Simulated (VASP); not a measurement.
Input:

```
Sn
1.0
    0.00000     3.24450     3.24450
    3.24450     0.00000     3.24450
    3.24450     3.24450     0.00000
Sn
2
Direct
  0.00000   0.00000   0.00000
  0.25000   0.25000   0.25000
```

Method: PBE GGA with D3 dispersion (zero damping), VASP's PBE PAW potentials (set 64) (plane waves; VASP). Run with 520 eV cut-off, 6×6×6 Γ-centred mesh, Gaussian smearing of 0.050 eV, potentials Sn_d.

Energy and stress use the plane-wave basis of the starting cell.

Task: The ions, cell shape and volume are relaxed. Predict the relaxed structure.

Result: 
```
Sn
1.0
    0.00000     3.30691     3.30691
    3.30691     0.00000     3.30691
    3.30691     3.30691     0.00000
Sn
2
Direct
  0.00000   0.00000   0.00000
  0.25000   0.25000   0.25000
```
Space group Fd-3m (227), at a tolerance of 0.03 Å.

Task: How do energy and volume change from the first to the last step?

Result: The energy (σ→0) changes by -15.2 meV/atom and the volume by +5.9 %, in 3 ionic steps.

The compound is Sn in the diamond structure, grey tin, stable below 13 °C. This run relaxes it. Symmetry was kept, so distortions that lower it aren't found.
